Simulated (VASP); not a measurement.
A cell of NaI (rock salt) near equilibrium:

```yaml
crystal:
  lattice:
    - [0.00000, 3.25665, 3.25665]
    - [3.25665, 0.00000, 3.25665]
    - [3.25665, 3.25665, 0.00000]
  atoms:
    - { symbol: Na, position: [0.00000, 0.00000, 0.00000] }
    - { symbol: I, position: [0.50000, 0.50000, 0.50000] }
```

Calculation: PBE GGA, VASP's PBE PAW potentials (set 64) (plane waves; VASP 6.6.1).

Unless said otherwise, spin-orbit coupling is left out, though it shifts the bands of the heavy elements here.

```json
[
 {"run": "as it is", "ΔE (meV/atom)": "0.0", "σxx": "0.10", "σyy": "0.10", "σzz": "0.10", "largest shear component, with its sign (GPa)": "0.00", "gap (eV)": "3.59"},
 {"run": "after one change", "ΔE (meV/atom)": "18.2", "σxx": "2.20", "σyy": "0.81", "σzz": "2.20", "largest shear component, with its sign (GPa)": "0.00", "gap (eV)": "3.80"}
]
```
Stress is in GPa, positive when the cell is compressed; gaps are those on the k-mesh, and 0.00 means metallic.

Question: Which change was made?
A. biaxial strain of -4.0 % in the xz plane
B. uniaxial strain of +4.0 % along x
C. isotropic strain of +1.0 %
D. biaxial strain of -3.0 % in the xz plane

Answer: A, biaxial strain of -4.0 % in the xz plane

The compound is NaI in the rock salt structure.
